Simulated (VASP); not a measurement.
# Mo2Cl9 (a cell with a defect) in VASP: a series of runs, part 2 of 2

VASP 6.6.1. Earlier steps stand in the parts before.

### Step 4. Single point, PBE

This run uses another cell than the first one, of 27.94 Å³/atom, 1.044 times its volume.

INCAR reads:

```
SYSTEM = Mo2Cl9
PREC = Accurate
ENCUT = 520
EDIFF = 1E-6
ISMEAR = 1
SIGMA = 0.15
LREAL = .FALSE.
LASPH = .TRUE.
NELM = 100
ALGO = Fast
ISIF = 2
LWAVE = .FALSE.
LCHARG = .TRUE.
GGA = PE
LELF = .TRUE.
LVHAR = .TRUE.
NBANDS = 56
```

KPOINTS reads:

```
regular mesh
0
G
  3 2 3
  0 0 0
```

POSCAR reads:

```
Mo2Cl9
1.0
    3.7987740000     -0.7348220000      5.5681840000
   -2.6436910000      8.3097610000      0.0299510000
   -2.8100570000     -0.9175630000      5.5226190000
Mo Cl
2 9
Direct
    0.6962265921      0.6995468162      0.8775999399
    0.2765625976      0.2893507923      0.0915453743
    0.2843833996      0.5488994985      0.2730128252
    0.6736305979      0.4411856260      0.8127589341
    0.9010172014      0.6467901682      0.0915669582
    0.1114528063      0.3793401401      0.8740260103
    0.4692171448      0.7180992310      0.7150625115
    0.4719501918      0.2583823414      0.3319391911
    0.9231593125      0.1514721514      0.4919505301
    0.6658727984      0.9293748767      0.0627162640
    0.3335716782      0.0587774540      0.9301288166
```

Potentials or basis: VASP PAW PBE potentials, release 64 (Mo_sv, Cl).

Launch:

```sh
$ cat potpaw_PBE.64/Mo_sv/POTCAR potpaw_PBE.64/Cl/POTCAR > POTCAR
$ mpirun -np 1 vasp_std > vasp.out
```

OUTCAR:

```text
SYSTEM = Mo2Cl9
   PREC = Accurate
   ENCUT = 520
   EDIFF = 1E-6
   ISMEAR = 1
   LREAL = .FALSE.
   LASPH = .TRUE.
   NELM = 100
   ISIF = 2
   GGA = PE

 ion  position               nearest neighbor table
   1  0.696  0.700  0.878-   7 2.26   4 2.27  10 2.32   5 2.47   3 2.63
   2  0.277  0.289  0.092-  11 2.29   4 2.35   6 2.39   9 2.46   8 2.50   3 2.53
   3  0.284  0.549  0.273-   2 2.53   1 2.63
   4  0.674  0.441  0.813-   1 2.27   2 2.35
   5  0.901  0.647  0.092-   1 2.47
   6  0.111  0.379  0.874-   2 2.39
   7  0.469  0.718  0.715-   1 2.26
   8  0.472  0.258  0.332-   2 2.50
   9  0.923  0.151  0.492-   2 2.46
  10  0.666  0.929  0.063-   1 2.32
  11  0.334  0.059  0.930-   2 2.29

  LATTYP: Found a triclinic cell.
 ALAT       =     6.7805103298
 B/A-ratio  =     0.9238238786
 C/A-ratio  =     1.2860704106
 COS(alpha) =     0.0005565174
 COS(beta)  =     0.2703007466
 COS(gamma) =     0.4885547175

  Lattice vectors:

[... 190 lines left out ...]

 k-point     1 :       0.0000    0.0000    0.0000
  band No.  band energies     occupation
      1     -60.9650      2.00000
      2     -60.6862      2.00000
      3     -35.0620      2.00000
      4     -35.0160      2.00000
      5     -34.9294      2.00000
      6     -34.8705      2.00000
[... 579 lines left out ...]
     55       6.9435      0.00000
     56       8.6518      0.00000

------------------------ aborting loop because EDIFF is reached ----------------------------------------

  FORCE on cell =-STRESS in cart. coord.  units (eV):
  Direction    XX          YY          ZZ          XY          YZ          ZX
  --------------------------------------------------------------------------------------
  -------------------------------------------------------------------------------------
  Total       -2.4874125      1.0515185     -8.1839320     -2.1405825      3.8152208      0.1278748
  in kB      -12.9687275      5.4823467    -42.6689121    -11.1604455     19.8915780      0.6667061
  external PRESSURE =     -16.7184310 kB  Pullay stress =       0.0000000 kB

 VOLUME and BASIS-vectors are now :
 -----------------------------------------------------------------------------
  energy-cutoff  :      520.00
  volume of cell :      307.30
      direct lattice vectors                 reciprocal lattice vectors
     3.798774000 -0.734822000  5.568184000     0.149428208  0.047237180  0.083881374
    -2.643691000  8.309761000  0.029951000    -0.003420180  0.119187197  0.018062238
    -2.810057000 -0.917563000  5.522619000    -0.150642534 -0.048273308  0.096402104

 POSITION                                       TOTAL-FORCE (eV/Angst)
 -----------------------------------------------------------------------------------
     -1.67068      4.49621      8.74432        -3.183996      0.242734      1.261149
      0.02840      2.11721      2.05419        -1.677445     -1.659920      0.211064
     -1.13799      4.10175      3.10769         1.183840      0.591681     -0.102646
     -0.89129      2.42539      8.25267         1.371922     -0.723746     -0.391109
      1.45554      4.62857      5.54209        -0.181951      0.925012     -1.303347
     -3.03554      2.26835      5.45886         0.319482     -1.409390      1.679610
     -2.12535      4.96633      6.58321         0.676390      0.443211      0.414880
      0.17698      1.49572      4.46882         0.091851      0.079217     -1.102191
      1.72402      0.12894      7.86171         1.417715      0.938536     -0.551835
     -0.10372      7.17604      4.08190         0.596485     -0.331914     -0.000664
     -1.50194     -0.61014      6.99590        -0.614292      0.904579     -0.114910
 -----------------------------------------------------------------------------------
    total drift:                                0.000608     -0.000534      0.000385

  FREE ENERGIE OF THE ION-ELECTRON SYSTEM (eV)
  ---------------------------------------------------
  free  energy   TOTEN  =       -44.0504991056 eV

  energy  without entropy=      -44.0264422826  energy(sigma->0) =      -44.04248016
```

It took 5.8 min on 1 thread of Intel Xeon Platinum 8375C at 2.90GHz (Ice Lake), shared host; peak memory 0.47 GiB.

Results:

- Free energy: -44.0505 eV
- Pressure: -1.7 GPa
- Largest force: 3.433 eV/Å
- Band gap on the k mesh: none (metal or under the smearing width)

Forces on the atoms (eV/Å):
```
Mo  -3.184  0.243  1.261
Mo  -1.677 -1.660  0.211
Cl   1.184  0.592 -0.103
Cl   1.372 -0.724 -0.391
Cl  -0.182  0.925 -1.303
Cl   0.319 -1.409  1.680
Cl   0.676  0.443  0.415
Cl   0.092  0.079 -1.102
Cl   1.418  0.939 -0.552
Cl   0.596 -0.332 -0.001
Cl  -0.614  0.905 -0.115
```

Stress tensor (GPa, compression positive):
```
-1.30 -1.12  0.07
-1.12  0.55  1.99
 0.07  1.99 -4.27
```

Levels at points of the mesh, in eV from the Fermi level:
| k point | band 42 | band 43 | band 44 | band 45 | band 46 | band 47 | band 48 | band 49 |
| --- | --- | --- | --- | --- | --- | --- | --- | --- |
| (0.00, 0.00, 0.00) | -1.51 | -1.23 | -1.06 | -0.16 | -0.10 | -0.02 | 0.24 | 0.38 |
| (0.00, 0.50, 0.00) | -1.62 | -1.32 | -1.06 | -0.13 | -0.08 | 0.05 | 0.16 | 0.47 |

Caveat: the k mesh is coarse (spacing up to 0.39 Å⁻¹), so the values aren't converged; an odd number of electrons without spin polarisation forces a metal; a magnetic or distorted state may lie lower.

### Step 5. Summary

| cell | further INCAR settings | gap on the mesh (eV) | pressure (GPa) | largest force (eV/Å) |
| --- | --- | --- | --- | --- |
| P1, 26.75 Å³/atom | ALGO = Fast; EDIFF = 1e-06; NBANDS = 56 | none | 1.3 | 5.43 |
| P1, 27.32 Å³/atom | ALGO = Fast; EDIFF = 1e-07; NBANDS = 56 | none | -1.2 | 3.35 |
| P1, 27.94 Å³/atom | ALGO = Fast; EDIFF = 1e-06; NBANDS = 56 | none | -1.7 | 3.43 |

Alike in all rows: task single point; level PBE; potentials or basis VASP PAW PBE potentials, release 64 (Mo_sv, Cl); no spin polarisation; k mesh 3 × 2 × 3; cutoff (eV) 520; smearing methfessel-paxton 0.15 eV; the mesh is coarse, so values aren't converged.

Caveats: all runs use coarse meshes; an odd number of electrons without spin polarisation forces a metal; a magnetic or distorted state may lie lower.

Absolute energies hang on the potentials; compare differences alone.
